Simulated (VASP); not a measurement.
These are r2SCAN meta-GGA, VASP's PBE PAW potentials (set 64) (plane waves; VASP) values and carry that method's errors.

A VASP calculation is set up with these files.

File POSCAR:
```
TiSe2
1
    1.7861142331    -3.0936406722    -0.0000000000
    1.7861142331     3.0936406722     0.0000000000
    0.0000000000    -0.0000000000     6.2041145693
Ti Se
1 2
Direct
  0.0000000000   1.0000000000   1.0000000000
  0.3333330000   0.6666670000   0.2456328939
  0.6666670000   0.3333330000   0.7543671061
```

**INCAR**
```
SYSTEM  =  TiSe2
PREC  =  Accurate; ENCUT  =  400; LREAL  =  .FALSE.
LASPH  =  .TRUE.
EDIFF  =  1E-6; NELM  =  100; ALGO  =  Normal
LMAXMIX  =  4; LMIXTAU  =  .TRUE.
ISMEAR  =  1; SIGMA  =  0.1
METAGGA  =  R2SCAN
IBRION  =  2; NSW  =  60; ISIF  =  3
EDIFFG  =  -0.02
LWAVE  =  .FALSE.; LCHARG  =  .FALSE.
```

### KPOINTS
```
Automatic mesh
0
Gamma
9 9 5
0 0 0
```

POTCAR, in this order: Ti_sv Se (PBE.64 set). Program: vasp_std.

Output

File OUTCAR:
```
 ion  position               nearest neighbor table
   1  0.000  0.000  0.000-   2 2.56   3 2.56   3 2.56   2 2.56   3 2.56   2 2.56
   2  0.333  0.667  0.246-   1 2.56   1 2.56   1 2.56
   3  0.667  0.333  0.754-   1 2.56   1 2.56   1 2.56
  LATTYP: Found a hexagonal cell.
 ALAT       =     3.5722285289
 C/A-ratio  =     1.7367630652
 Subroutine PRICEL returns:
 Original cell was already a primitive cell.
 Subroutine GETGRP returns: Found 12 space group operations
The static configuration has the point symmetry D_3d.
The dynamic configuration has the point symmetry D_3d.
 Subroutine INISYM returns: Found 12 space group operations
 Subroutine IBZKPT returns following result:
 Found     50 irreducible k-points:

 Following reciprocal coordinates:
            Coordinates               Weight
  0.000000  0.000000  0.000000      1.000000
  0.111111 -0.000000  0.000000      6.000000
  0.222222  0.000000  0.000000      6.000000
  0.333333  0.000000  0.000000      6.000000
  0.444444  0.000000  0.000000      6.000000
  0.111111  0.111111  0.000000      6.000000
  0.222222  0.111111  0.000000     12.000000
...
```

### OSZICAR
```
...
DAV:  11    -0.454815820315E+02    0.32063E-06   -0.77809E-07  1032   0.712E-03
   2 F= -.45481582E+02 E0= -.45481651E+02  d E =-.512846E-03
       N       E                     dE             d eps       ncg     rms          rms(c)
DAV:   1    -0.454926387673E+02   -0.11056E-01   -0.27284E-01  1872   0.673E+00    0.899E-01
DAV:   2    -0.454888635524E+02    0.37752E-02   -0.13692E-01  1840   0.351E+00    0.461E-01
DAV:   3    -0.454832864862E+02    0.55771E-02   -0.51984E-02  2072   0.153E+00    0.225E-01
DAV:   4    -0.454827634081E+02    0.52308E-03   -0.62919E-03  1744   0.699E-01    0.648E-02
DAV:   5    -0.454828149904E+02   -0.51582E-04   -0.41487E-04  1984   0.173E-01    0.421E-02
DAV:   6    -0.454828571091E+02   -0.42119E-04   -0.67179E-04  1912   0.218E-01    0.185E-02
DAV:   7    -0.454829130453E+02   -0.55936E-04   -0.16631E-04  1648   0.143E-01    0.170E-02
DAV:   8    -0.454828981066E+02    0.14939E-04   -0.48708E-05  1872   0.702E-02    0.854E-03
DAV:   9    -0.454829137840E+02   -0.15677E-04   -0.25174E-05  1640   0.587E-02    0.414E-03
DAV:  10    -0.454829156621E+02   -0.18781E-05   -0.22444E-06  1200   0.169E-02    0.120E-03
DAV:  11    -0.454829158405E+02   -0.17838E-06   -0.12932E-07   864   0.337E-03
   3 F= -.45482916E+02 E0= -.45482961E+02  d E =-.184665E-02
       N       E                     dE             d eps       ncg     rms          rms(c)
DAV:   1    -0.454841318747E+02   -0.12162E-02   -0.45963E-02  1616   0.259E+00    0.195E-01
DAV:   2    -0.454837223189E+02    0.40956E-03   -0.89810E-03  1704   0.703E-01    0.162E-01
DAV:   3    -0.454833784449E+02    0.34387E-03   -0.32925E-03  2152   0.422E-01    0.749E-02
DAV:   4    -0.454833016452E+02    0.76800E-04   -0.46853E-04  2000   0.159E-01    0.160E-02
DAV:   5    -0.454832871574E+02    0.14488E-04   -0.54090E-05  1688   0.769E-02    0.869E-03
DAV:   6    -0.454833016671E+02   -0.14510E-04   -0.19633E-05  1672   0.458E-02    0.384E-03
DAV:   7    -0.454832971984E+02    0.44688E-05   -0.45750E-06  1784   0.213E-02    0.256E-03
DAV:   8    -0.454833017293E+02   -0.45309E-05   -0.28576E-06  1592   0.174E-02    0.648E-04
DAV:   9    -0.454833007832E+02    0.94613E-06   -0.34551E-07   848   0.666E-03
   4 F= -.45483301E+02 E0= -.45483362E+02  d E =-.384943E-03
       N       E                     dE             d eps       ncg     rms          rms(c)
DAV:   1    -0.454845261971E+02   -0.12245E-02   -0.60525E-02  1616   0.298E+00    0.223E-01
DAV:   2    -0.454839501648E+02    0.57603E-03   -0.11092E-02  1688   0.783E-01    0.177E-01
DAV:   3    -0.454835422527E+02    0.40791E-03   -0.39950E-03  2152   0.467E-01    0.851E-02
DAV:   4    -0.454834420730E+02    0.10018E-03   -0.60548E-04  2016   0.180E-01    0.181E-02
DAV:   5    -0.454834245786E+02    0.17494E-04   -0.68117E-05  1696   0.861E-02    0.986E-03
DAV:   6    -0.454834424476E+02   -0.17869E-04   -0.24581E-05  1648   0.511E-02    0.442E-03
DAV:   7    -0.454834370715E+02    0.53760E-05   -0.58298E-06  1800   0.239E-02    0.289E-03
DAV:   8    -0.454834425923E+02   -0.55207E-05   -0.36179E-06  1600   0.195E-02    0.727E-04
DAV:   9    -0.454834415023E+02    0.10899E-05   -0.43451E-07   848   0.744E-03    0.565E-04
DAV:  10    -0.454834421004E+02   -0.59805E-06   -0.96952E-08   848   0.384E-03
   5 F= -.45483442E+02 E0= -.45483516E+02  d E =-.526260E-03
       N       E                     dE             d eps       ncg     rms          rms(c)
DAV:   1    -0.454841421085E+02   -0.70061E-03   -0.23874E-02  1624   0.169E+00    0.202E-01
DAV:   2    -0.454840122056E+02    0.12990E-03   -0.11709E-02  1896   0.950E-01    0.137E-01
DAV:   3    -0.454836077143E+02    0.40449E-03   -0.36367E-03  2040   0.408E-01    0.478E-02
DAV:   4    -0.454835816644E+02    0.26050E-04   -0.34048E-04  2088   0.145E-01    0.218E-02
DAV:   5    -0.454835821729E+02   -0.50847E-06   -0.23755E-05  1792   0.411E-02    0.107E-02
DAV:   6    -0.454835763889E+02    0.57840E-05   -0.44557E-05  1872   0.560E-02    0.473E-03
DAV:   7    -0.454835816952E+02   -0.53063E-05   -0.14396E-05  1632   0.382E-02    0.313E-03
DAV:   8    -0.454835826045E+02   -0.90937E-06   -0.58610E-07   880   0.821E-03
   6 F= -.45483583E+02 E0= -.45483655E+02  d E =-.140504E-03
       N       E                     dE             d eps       ncg     rms          rms(c)
DAV:   1    -0.454888677805E+02   -0.52861E-02   -0.21460E-01  1624   0.507E+00    0.607E-01
DAV:   2    -0.454878211600E+02    0.10466E-02   -0.10655E-01  1896   0.287E+00    0.422E-01
DAV:   3    -0.454841020687E+02    0.37191E-02   -0.33247E-02  2056   0.123E+00    0.146E-01
DAV:   4    -0.454838407369E+02    0.26133E-03   -0.31885E-03  2064   0.445E-01    0.656E-02
DAV:   5    -0.454838288024E+02    0.11934E-04   -0.21996E-04  1784   0.124E-01    0.326E-02
DAV:   6    -0.454837995925E+02    0.29210E-04   -0.39753E-04  1896   0.167E-01    0.148E-02
DAV:   7    -0.454838605467E+02   -0.60954E-04   -0.12751E-04  1632   0.113E-01    0.944E-03
DAV:   8    -0.454838658970E+02   -0.53503E-05   -0.59861E-06  1960   0.253E-02    0.424E-03
DAV:   9    -0.454838651318E+02    0.76514E-06   -0.77946E-07  1048   0.102E-02
   7 F= -.45483865E+02 E0= -.45483934E+02  d E =-.423031E-03
       N       E                     dE             d eps       ncg     rms          rms(c)
DAV:   1    -0.455038615008E+02   -0.19996E-01   -0.85560E-01  1624   0.101E+01    0.122E+00
DAV:   2    -0.455009403330E+02    0.29212E-02   -0.44256E-01  1912   0.582E+00    0.884E-01
DAV:   3    -0.454848290554E+02    0.16111E-01   -0.13792E-01  2048   0.252E+00    0.297E-01
DAV:   4    -0.454837313265E+02    0.10977E-02   -0.12881E-02  2024   0.895E-01    0.127E-01
DAV:   5    -0.454836660423E+02    0.65284E-04   -0.86729E-04  1824   0.250E-01    0.662E-02
DAV:   6    -0.454835768436E+02    0.89199E-04   -0.16107E-03  1848   0.339E-01    0.307E-02
DAV:   7    -0.454838301631E+02   -0.25332E-03   -0.51107E-04  1616   0.228E-01    0.191E-02
DAV:   8    -0.454838504949E+02   -0.20332E-04   -0.24893E-05  1976   0.519E-02    0.874E-03
DAV:   9    -0.454838477704E+02    0.27245E-05   -0.38679E-06  1672   0.219E-02    0.490E-03
DAV:  10    -0.454838515199E+02   -0.37495E-05   -0.55257E-06  1640   0.209E-02    0.970E-04
DAV:  11    -0.454838512103E+02    0.30952E-06   -0.30374E-07   816   0.602E-03
   8 F= -.45483851E+02 E0= -.45483912E+02  d E =-.409110E-03
       N       E                     dE             d eps       ncg     rms          rms(c)
DAV:   1    -0.454889242840E+02   -0.50728E-02   -0.20995E-01  1624   0.500E+00    0.601E-01
DAV:   2    -0.454878143132E+02    0.11100E-02   -0.10374E-01  1912   0.282E+00    0.413E-01
DAV:   3    -0.454841711343E+02    0.36432E-02   -0.33923E-02  2072   0.124E+00    0.139E-01
DAV:   4    -0.454839045024E+02    0.26663E-03   -0.28875E-03  2104   0.419E-01    0.637E-02
DAV:   5    -0.454838817490E+02    0.22753E-04   -0.20826E-04  1792   0.123E-01    0.310E-02
DAV:   6    -0.454838645087E+02    0.17240E-04   -0.42274E-04  1744   0.173E-01    0.130E-02
DAV:   7    -0.454839491632E+02   -0.84655E-04   -0.13224E-04  1632   0.116E-01    0.942E-03
DAV:   8    -0.454839503899E+02   -0.12267E-05   -0.44057E-06  2024   0.216E-02    0.501E-03
DAV:   9    -0.454839505409E+02   -0.15094E-06   -0.61576E-07   896   0.827E-03
   9 F= -.45483951E+02 E0= -.45484016E+02  d E =-.508440E-03
       N       E                     dE             d eps       ncg     rms          rms(c)
DAV:   1    -0.454840195817E+02   -0.69192E-04   -0.77620E-03  1600   0.680E-01    0.476E-02
DAV:   2    -0.454840271259E+02   -0.75442E-05   -0.45301E-04  1600   0.154E-01    0.326E-02
DAV:   3    -0.454840281571E+02   -0.10312E-05   -0.93267E-05  2096   0.798E-02    0.146E-02
DAV:   4    -0.454840260448E+02    0.21123E-05   -0.22439E-05  1872   0.290E-02    0.728E-03
DAV:   5    -0.454840260206E+02    0.24174E-07   -0.31184E-06  1320   0.141E-02
  10 F= -.45484026E+02 E0= -.45484092E+02  d E =-.754797E-04
```

File OUTCAR:
```
------------------------ aborting loop because EDIFF is reached ----------------------------------------
  FORCE on cell =-STRESS in cart. coord.  units (eV):
  Direction    XX          YY          ZZ          XY          YZ          ZX
  --------------------------------------------------------------------------------------
  Total       -0.0344817     -0.0344817     -0.0286587      0.0000000      0.0000000     -0.0000000
  in kB       -0.8042295     -0.8042295     -0.6684192      0.0000000      0.0000000     -0.0000000
  external PRESSURE =      -0.7589594 kB  Pullay stress =       0.0000000 kB
  volume of cell :       68.69
      direct lattice vectors                 reciprocal lattice vectors
     1.777397647 -3.078543101 -0.000000000     0.281310151 -0.162414487  0.000000000
     1.777397647  3.078543101  0.000000000     0.281310151  0.162414487 -0.000000000
     0.000000000  0.000000000  6.277098901    -0.000000000 -0.000000000  0.159309263
 POSITION                                       TOTAL-FORCE (eV/Angst)
 -----------------------------------------------------------------------------------
      0.00000      0.00000      0.00000         0.000000     -0.000000      0.000000
      1.77740      1.02618      1.52443        -0.000000     -0.000000     -0.013903
      1.77740     -1.02618      4.75267         0.000000      0.000000      0.013903
 -----------------------------------------------------------------------------------
    total drift:                                0.000000     -0.000000      0.000000
  FREE ENERGIE OF THE ION-ELECTRON SYSTEM (eV)
  ---------------------------------------------------
  free  energy   TOTEN  =       -45.4840260206 eV

  energy  without entropy=      -45.4842234724  energy(sigma->0) =      -45.48409184

 reached required accuracy - stopping structural energy minimisation
```
(Selected blocks of OUTCAR.)

### CONTCAR
```
TiSe2
   1.00000000000000
     1.7773976469362343   -3.0785431010328388   -0.0000000000000000
     1.7773976469362343    3.0785431010328388    0.0000000000000000
     0.0000000000000000    0.0000000000000000    6.2770989011098628
  Ti              Se
     1     2
Direct
     0.0000000000000000    0.0000000000000000    0.0000000000000000
     0.3333330000000032    0.6666669999999968    0.2428556418386178
     0.6666669999999968    0.3333330000000032    0.7571443581613823
```

The compound is TiSe2 in the 1T layered structure. This run relaxes it. Symmetry was kept, so distortions that lower it aren't found. The start is the result of an earlier pass.
